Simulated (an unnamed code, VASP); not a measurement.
# Te2Pt in two plane-wave programs, part 2 of 2

Wanted: the spread between two codes on one cell, functional and k mesh. The cell is taken from a series of runs on this material, whose earlier steps may have relaxed, scaled, displaced or heated it; both programs get it as it stands.

VASP 6.6.1 and the unnamed code.

So far: Set-up; VASP: zone-centre phonons, LDA, pair 1.

### Step 3. The unnamed code: zone-centre phonons, LDA, pair 1

Level of this step: the unnamed code beside VASP: Kohn-Sham DFT, plane waves, LDA (unnamed code).

The unnamed code runs on its PAW soft_1 files.

The same cell, functional (in two slightly different forms) and mesh now go to the unnamed code, which takes its cutoff from its data sets.

The input, input.yaml:

```yaml
crystal:
  lattice:
    - [3.9374991884, 0.0, 0.0]
    - [-1.9687495942, 3.5122735542, 0.0]
    - [0.0, 0.0, 30.424]
  atoms:
    - { symbol: Pt, position: [0.0, 0.0, 0.328687878] }
    - { symbol: Te, position: [0.3305124872, 0.6610249743, 0.3728201678] }
    - { symbol: Te, position: [0.6694875128, 0.3389750257, 0.2845555882] }
  periodic: [true, true, false]
kpoints:
  mp_grid: { grid: [9, 9, 1] }
hamiltonian:
  xc: lda
  pseudopotentials: { kind: paw, paw: { folder: soft_1 }, xc_functional: pbe }
scf:
  occupations: { method: fixed }
output:
  eigenvalues: true
phonons:
  method: dfpt
```

Command:

```sh
> dft run input.yaml --threads 4 --pin off --max-ram 16384MiB --backend cpu --events-out ev --progress --plain --runs-dir out
```

Numbers of over 12 decimals in the logs are rounded to 6 here.

Output:

```text
Warning: crystal.symmetry: narrowed to the stabiliser of the run's FFT grids — unitary ops 4 → 2. A phonons.method: dfpt run fills in the rows of the dynamical matrix that it does not solve by its symmetry operations, which is exact only for operations that map its FFT grids onto themselves: filled in by any other, the frequencies could depend on the order in which like atoms are typed, or, by more than the grids' own error, on where the crystal sits among the grids' points. Excluded: 2 operations. The run can therefore solve more perturbations, solve them on more k-points, or both, and cost more. [rest of the remark cut]
Engine: dft, aarch64-unknown-linux-gnu
Pseudopotentials: kind: paw
Pseudopotential: Pt, paw, valence charge 18, recommended cutoff 420 eV (normal), soft_1/Pt.paw
Pseudopotential: Te, paw, valence charge 16, recommended cutoff 420 eV (normal), soft_1/Te.paw
Functional definition: SPW92
  exchange = slater_x
  correlation = pw_c
Crystal: 3 atoms, lattice volume = 420.751 Å³
Basis set: ecut = 420 eV, 8265 PW (Γ), exchange–correlation on 54×54×432 points (8 copies of the dense FFT grid, shifted against one another)
Bands: 30, of which v1, the nominal top of the filled ones, is band 25 counted from 1 (24 counted from 0)
Symmetry: 4 space group operations
k-points: 25 of 81 (irreducible under 2 space group operations, time reversal used)
Non-local potential: Pt, projectors of the file, l = 0: 3, l = 1: 2, l = 2: 2, l = 3: 1
Non-local potential: Te, projectors of the file, l = 0: 2, l = 1: 2, l = 2: 2, l = 3: 1
PAW form: soft (Blöchl's): semilocal exchange-correlation on the pseudo side does not see the compensation charge
PAW frozen core: Pt, regenerated for the run's functional, and the local potential with it (the file was generated under x = pbe(κ = 0.804, μ = 0.219515), c = pbe(β = 0.066725))
PAW frozen core: Te, regenerated for the run's functional, and the local potential with it (the file was generated under x = pbe(κ = 0.804, μ = 0.219515), c = pbe(β = 0.066725))
PAW one-centre angular grid: Pt, 590 points (default); XC on 64 Gauss nodes
PAW one-centre angular grid: Te, 590 points (default); XC on 64 Gauss nodes
Initial density: superposition of atomic densities (neutral atoms: chi_scale 0, normalization atom)
Initial wavefunctions: pseudopotential atomic-orbital guess
Functional: x = slater, c = lda
SCF iter   1: F=—  HF=-25902.220059 eV  |F-HF|=—  |Δ(HF+E_count)|=         —  Δρ=2.52e-2  dr2=2.50e0  ethr=3.10e-3  ⟨swp⟩=7.0  Hψ=3497  notcnv=0  defer=73
preconditioner: auto → Resta (q_TF=auto, 1.913 Å⁻¹)  ε∞=2.0  [insulator: Δε(μ)=1.065 eV  Ē_g=8.563 eV  n_scr=52 (ndim 8)  ℏωp=8.5 eV  f_vac=0.775  ε∞_Penn≈2.0  vacuum switching on, ρ_ref=5.3e-3 e/Å³]
SCF iter   2: F=—  HF=-25901.997721 eV  |F-HF|=—  |Δ(HF+E_count)|=   2.22e-1  Δρ=1.41e-2  dr2=1.84e0  ethr=3.10e-3  ⟨swp⟩=4.0  Hψ=1961  notcnv=0  defer=75
SCF iter   3: F=—  HF=-25901.666798 eV  |F-HF|=—  |Δ(HF+E_count)|=   3.31e-1  Δρ=6.60e-3  dr2=9.41e-2  ethr=3.10e-3  ⟨swp⟩=3.1  Hψ=1400  notcnv=0  defer=73
SCF iter   4: F=—  HF=-25901.639366 eV  |F-HF|=—  |Δ(HF+E_count)|=   2.74e-2  Δρ=9.55e-4  dr2=2.13e-3  ethr=1.88e-4  ⟨swp⟩=3.2  Hψ=1363  notcnv=0  defer=75
SCF iter   5: F=—  HF=-25901.639267 eV  |F-HF|=—  |Δ(HF+E_count)|=   9.93e-5  Δρ=2.18e-4  dr2=1.19e-4  ethr=4.26e-6  ⟨swp⟩=3.2  Hψ=1716  notcnv=0  defer=75
SCF iter   6: F=—  HF=-25901.639258 eV  |F-HF|=—  |Δ(HF+E_count)|=   9.19e-6  Δρ=4.16e-5  dr2=9.58e-6  ethr=2.38e-7  ⟨swp⟩=4.0  Hψ=1860  notcnv=0  defer=75
SCF iter   7: F=—  HF=-25901.639255 eV  |F-HF|=—  |Δ(HF+E_count)|=   3.02e-6  Δρ=8.30e-6  dr2=3.36e-7  ethr=1.92e-8  ⟨swp⟩=3.8  Hψ=1656  notcnv=0  defer=75
SCF iter   8: F=—  HF=-25901.639364 eV  |F-HF|=—  |Δ(HF+E_count)|=   1.09e-4  Δρ=2.60e-6  dr2=4.31e-8  ethr=6.72e-10  ⟨swp⟩=3.2  Hψ=1545  notcnv=0  defer=75
SCF iter   9: F=—  HF=-25901.639364 eV  |F-HF|=—  |Δ(HF+E_count)|=   1.43e-9  Δρ=4.95e-7  dr2=9.60e-10  ethr=8.63e-11  ⟨swp⟩=3.0  Hψ=1492  notcnv=0  defer=75
SCF iter  10: F=-25901.639364 eV  HF=-25901.639364 eV  |F-HF|=3.06e-10  |Δ(HF+E_count)|=   1.54e-9  Δρ=7.90e-8  dr2=3.24e-11  ethr=1.00e-12  ⟨swp⟩=31.8  Hψ=8721  notcnv=0
SCF 1 converged in 10 iterations: F = -25901.639364 eV  dr2 = 3.24e-11
  greatest PAW one-centre occupation: 1.000 electrons in one spin orbital (limit 2), on the Pt atom at site 0 (counted from 0), in its partial waves of l = 0
DFPT response loops at Γ: preconditioner auto → none (the input reference at scf.mixing.eps_inf says where Resta's filter doesn't serve); β = 0.50; Broyden in place of MSR1
SCF converged after 10 iterations
Free energy (F): -25901.639364 eV
Harris-Foulkes:  -25901.639364 eV  (|F-HF|=3.06e-10)
Internal energy: -25901.639364 eV  (E = F + TS)
E sigma→0 (E₀):  -25901.639364 eV
Fermi energy:    -4.930113 eV
--- Per-component energies (eV) ---
  E_band       = -1609.258795
  E_kinetic    = 945.177667
  E_local      = -107271.496363  (includes V_loc(G=0)·N_el)
  E_nonlocal   = 353.124808
  E_hartree    = 52981.029140
  E_xc         = -475.496494
  E_vxc        = -476.892430  (∫ρ·V_xc dr)
  E_paw        = -18244.683766  (= ΣΔE_a)
  E_vpaw       = -1121.231779  (= ΣTr[D̂ρ^β])
  E_aug_tail   = 0.001208  (compensation charges beyond the density's cutoff)
  E_ewald      = 45808.883245
  E_core_change = 1.821192  (= ΣΔE_core)
  E_smearing   = -0.000000  (= −TS)
  E_closure    = -0.000000  (closes the sum)
  Σ components = -25901.639364   (vs F -25901.639364, Δ=0.00e0)
--- Band table (eV; the first three rows and the last of 25) ---
  k-point 0: bands = [... 21 lower, -6.8725, -5.6674, -5.1636, -4.9301, -2.5932, -2.5622, -1.1235 (-1.1236°), -1.0171, ... 1 higher]
  k-point 1: bands = [... 21 lower, -7.1710, -5.6473, -5.3509, -5.0620, -3.4588, -2.7319, -0.7384 (-0.7387°), -0.5646, ... 1 higher]
  k-point 2: bands = [... 21 lower, -7.7512, -6.1884, -5.5445, -5.2737, -4.2762, -2.8773, -0.8423 (-0.8422°), -0.1390, ... 1 higher]
  k-point 24: bands = [... 21 lower, -7.9770, -7.2091, -6.8926, -5.6651, -4.2089, -3.2933, -0.5222, 0.2226, ... 1 higher]
  ° read free of the cell's end (the report's vacuum.weakly_bound_levels)
--- Phonons (Γ-DFPT): 9 representative perturbations + reference, on 25 of 81 k-points (Σ response iterations 40) ---
  ASR residual: 9.956e-5 → 0.000e0 eV/Å²; symmetrization residual: 4.146e-5 eV/Å²
  The last average, over the group as it would stand without the narrowing to the FFT grids, took up to 6.254e-6 eV/Å² of the zone centre's force constants
  ASR residual per site (eV/Å²): 9.96e-5 1.35e-5 2.14e-5
  Γ frequencies (cm⁻¹): 0.00 0.00 0.00 130.49 134.10 157.15 174.35 179.92 182.87
  non-analytic LO–TO correction: not included (Born effective charges unavailable; polar crystals: no LO–TO splitting at Γ)
```

Elapsed: 1.8 min, on 4 threads of Arm Neoverse V2, shared host; peak memory 1.4 GiB.

### Step 4. Differences

Known differences besides the potentials themselves: fixed occupations in the unnamed code, narrow Gaussian smearing in VASP; the unnamed code cuts the interaction across the vacuum, VASP repeats the sheet without a dipole correction; the data sets hold 50 valence electrons in the unnamed code (on its PAW soft_1 files) and 22 in VASP; the cutoff is 420 eV in the unnamed code and 500 eV in VASP; VASP's log shows a relativistic correction to its local exchange, the unnamed code's none. Total energies have different zeros and are not compared.

Both answers:

| quantity | unnamed code | VASP | difference |
| --- | --- | --- | --- |
| optical mode 1 (cm⁻¹) | 130.5 | 130.6 | -0.12 % |
| optical mode 2 (cm⁻¹) | 134.1 | 134.3 | -0.13 % |
| optical mode 3 (cm⁻¹) | 157.2 | 157.7 | -0.33 % |
| optical mode 4 (cm⁻¹) | 174.3 | 174.5 | -0.08 % |
| optical mode 5 (cm⁻¹) | 179.9 | 180.0 | -0.02 % |
| optical mode 6 (cm⁻¹) | 182.9 | 183.1 | -0.12 % |

Modes are paired by rising frequency, not by their patterns, so a pair may set unlike modes beside each other; they are those without the splitting of longitudinal modes. Where the cell holds vacuum, a pressure given here is an average over it and none of the material.

### Step 5. VASP: zone-centre phonons, LDA, pair 2

Second derivatives magnify differences that forces hide, and they need a tight electronic threshold.

The input, INCAR:

```
SYSTEM = Te2Pt
PREC = Accurate
ENCUT = 500
EDIFF = 1E-08
NELM = 120
ISMEAR = 0
SIGMA = 0.01
LREAL = .FALSE.
ALGO = Normal
GGA = PW92
NBANDS = 17
LASPH = .TRUE.
LORBIT = 11
LWAVE = .FALSE.
LCHARG = .FALSE.
ISIF = 2
IBRION = 8
GGA_COMPAT = .FALSE.
EFERMI = MIDGAP
NELMDL = -8
KPAR = 2
```

The input, POSCAR:

```
Te2Pt
1.0
    4.0162491722      0.0000000000      0.0000000000
   -2.0081245861      3.4781738111      0.0000000000
    0.0000000000      0.0000000000     30.4240000000
Pt Te
1 2
Direct
    0.0000000000      0.0000000000      0.3286878780
    0.3333333333      0.6666666667      0.3724660592
    0.6666666667      0.3333333333      0.2849096968
```

The input, KPOINTS:

```
Automatic mesh
0
Gamma
9 9 1
0 0 0
```

PAW data sets: Pt and Te (LDA family, release 64).

Command:

```sh
> mpirun -np 2 vasp_std
```

Output:

```text
[banner, memory and clock lines left out]
running    2 mpi-ranks, on    1 nodes
[...]
[... a notice as in an earlier step ...]

 LDA part: xc-table for (Slater(with rela. corr.)+PW92), standard interpolation
 POSCAR, INCAR and KPOINTS ok, starting setup
[...]
entering main loop
       N       E                     dE             d eps       ncg     rms          rms(c)
DAV:   1     0.158868792198E+03    0.15887E+03   -0.62023E+03   408   0.844E+02
DAV:   2     0.218799140191E+01   -0.15668E+03   -0.14891E+03   681   0.146E+02
DAV:   3    -0.161635214986E+02   -0.18352E+02   -0.18201E+02   529   0.623E+01
DAV:   4    -0.164975988099E+02   -0.33408E+00   -0.33360E+00   588   0.101E+01
[...]
DAV:  31    -0.159287235927E+02   -0.12736E-07    0.35678E-10   369   0.215E-05    0.109E-05
DAV:  32    -0.159287236037E+02   -0.10976E-07    0.34017E-10   376   0.158E-05    0.190E-05
DAV:  33    -0.159287236057E+02   -0.19797E-08    0.37244E-10   398   0.992E-06
   1 F= -.15928724E+02 E0= -.15928724E+02  d E =0.000000E+00
[...]
RMM:   8    -0.429450566126E-01    0.23928E-06   -0.56544E-08  2536   0.269E-04    0.118E-04
RMM:   9    -0.429450374617E-01    0.19151E-07   -0.22078E-08  2531   0.102E-04    0.426E-05
RMM:  10    -0.429450317363E-01    0.57253E-08   -0.28203E-08  2503   0.475E-05    0.716E-06
 first order change of Fermi-energy   0.45785E+00
 force on displaced ion       2 direction 1 :  -7.206  -0.001   0.000
 Linear response progress:
  Degree of freedom:   4/  4
       N       E                     dE             d eps       ncg     rms          rms(c)
RMM:   1    -0.760703551922E-01   -0.76070E-01    0.29585E-02   935   0.106E+00
RMM:   2    -0.751152720605E-01    0.95508E-03   -0.17682E-03   673   0.230E-01    0.154E-01
RMM:   3    -0.749468626387E-01    0.16841E-03   -0.15293E-04   697   0.643E-02    0.105E-01
RMM:   4    -0.748039917737E-01    0.14287E-03   -0.91683E-05   731   0.442E-02    0.166E-02
[...]
RMM:  16    -0.748300931186E-01   -0.15855E-07   -0.74842E-08   786   0.459E-05    0.458E-05
RMM:  17    -0.748301374436E-01   -0.44325E-07    0.31575E-08   797   0.417E-05    0.600E-06
RMM:  18    -0.748301470674E-01   -0.96238E-08    0.22735E-09   778   0.240E-05    0.129E-05
 first order change of Fermi-energy   0.34624E+00
 force on displaced ion       2 direction 3 :  -0.000  -0.000  -9.106
 Linear response finished
```

Hardware: 2 MPI ranks of Intel Xeon 6975P-C (Granite Rapids), shared host.

Parts of OUTCAR (step 5):

```text
  Total       -1.4307008     -1.4307008      0.0509090     -0.0000000     -0.0000000      0.0000000
  in kB       -5.3935058     -5.3935058      0.1919186     -0.0000000     -0.0000000      0.0000000
  external PRESSURE =      -3.5316977 kB  Pullay stress =       0.0000000 kB

 POSITION                                       TOTAL-FORCE (eV/Angst)
 -----------------------------------------------------------------------------------
      0.00000      0.00000     10.00000        -0.000000     -0.000000      0.000000
     -0.00000      2.31878     11.33191        -0.000000      0.000000      0.024779
      2.00812      1.15939      8.66809         0.000000     -0.000000     -0.024779
 -----------------------------------------------------------------------------------
    total drift:                                0.000000      0.000000     -0.000009

[... 2 further parts left out ...]
```

### Step 6. The unnamed code: zone-centre phonons, LDA, pair 2

The same cell, functional (in two slightly different forms) and mesh now go to the unnamed code, which takes its cutoff from its data sets.

The cell is taken from a series of runs on this material, whose earlier steps may have relaxed, scaled, displaced or heated it; both programs get it as it stands.

input.yaml, the sections that differ from step 3:

```yaml
crystal:
  lattice:
    - [4.0162491722, 0.0, 0.0]
    - [-2.0081245861, 3.4781738111, 0.0]
    - [0.0, 0.0, 30.424]
  atoms:
    - { symbol: Pt, position: [0.0, 0.0, 0.328687878] }
    - { symbol: Te, position: [0.3333333333, 0.6666666667, 0.3724660592] }
    - { symbol: Te, position: [0.6666666667, 0.3333333333, 0.2849096968] }
  periodic: [true, true, false]
# kpoints, hamiltonian, scf, output, phonons: as in step 3
```

Command:

```sh
> dft run input.yaml --threads 4 --pin off --max-ram 16384MiB --backend cpu --events-out ev --progress --plain --runs-dir out
```

Output:

```text
[...]
Crystal: 3 atoms, lattice volume = 424.999 Å³
Basis set: ecut = 420 eV, 8345 PW (Γ), exchange–correlation on 54×54×432 points (8 copies of the dense FFT grid, shifted against one another)
Bands: 30, of which v1, the nominal top of the filled ones, is band 25 counted from 1 (24 counted from 0)
Symmetry: 12 space group operations
[...]
k-point 24: bands = [... 21 lower, -8.0709, -7.1236, -6.9111, -5.7016, -4.1633, -3.3834, -0.4124, 0.2325, ... 1 higher]
  ° read free of the cell's end (the report's vacuum.weakly_bound_levels)
[...]
ASR residual: 1.693e-4 → 0.000e0 eV/Å²; symmetrization residual: 6.541e-5 eV/Å²
[...]
ASR residual per site (eV/Å²): 1.69e-4 1.28e-4 1.02e-4
  Γ frequencies (cm⁻¹): 0.00 0.00 0.00 131.83 131.83 156.25 175.05 175.05 180.98
[...]
[key lines of the parts left out:]
SCF converged after 10 iterations
Free energy (F): -25901.635776 eV
Fermi energy:    -5.100352 eV
```

It took 68 s on 4 threads of Arm Neoverse V2, shared host; peak memory 1.4 GiB.

### Step 7. Differences

What differs besides the data sets and the points named for the pairs above, as far as they apply: the data sets hold 50 valence electrons in the unnamed code (on its PAW soft_1 files) and 22 in VASP. Total energies have different zeros and are not compared.

The two programs side by side:

| quantity | unnamed code | VASP | difference |
| --- | --- | --- | --- |
| optical mode 1 to 2 (cm⁻¹) | 131.8 | 132.0 | -0.15 % |
| optical mode 3 (cm⁻¹) | 156.2 | 156.8 | -0.33 % |
| optical mode 4 to 5 (cm⁻¹) | 175.1 | 175.1 | -0.01 % |
| optical mode 6 (cm⁻¹) | 181.0 | 181.3 | -0.17 % |

Modes are paired by rising frequency, not by their patterns, so a pair may set unlike modes beside each other; they are those without the splitting of longitudinal modes. Where the cell holds vacuum, a pressure given here is an average over it and none of the material.

### Step 8. What came out

* r.m.s. difference of the optical zone-centre modes, each program's sorted by frequency (zone-centre phonons, LDA, pair 1): 0.26 cm⁻¹
* r.m.s. difference of the optical zone-centre modes, each program's sorted by frequency (zone-centre phonons, LDA, pair 2): 0.27 cm⁻¹

The r.m.s. difference of the optical zone-centre modes, each program's sorted by frequency is 0.26 cm⁻¹ (zone-centre phonons, LDA, pair 1). The data sets hold unlike numbers of valence electrons (50 in the unnamed code and 22 in VASP), so part of the differences may come from the potentials. How closely two codes agree says nothing of how well the functional describes the real material.

[Lines on the potential files, build, host, timing and source positions are cut from VASP's logs without a mark.]

[Logs are printed without paths, hosts, clocks, repeated set-up lines and the standing remarks that a program may print on its own settings, such as how far it seeks lower states.]

[Hosts, paths, dates, database ids (printed as entryN), source tags and the programs' standing remarks are cut or masked in the printed files.]

[VASP runs that did not converge can be left out without a line of their own.]
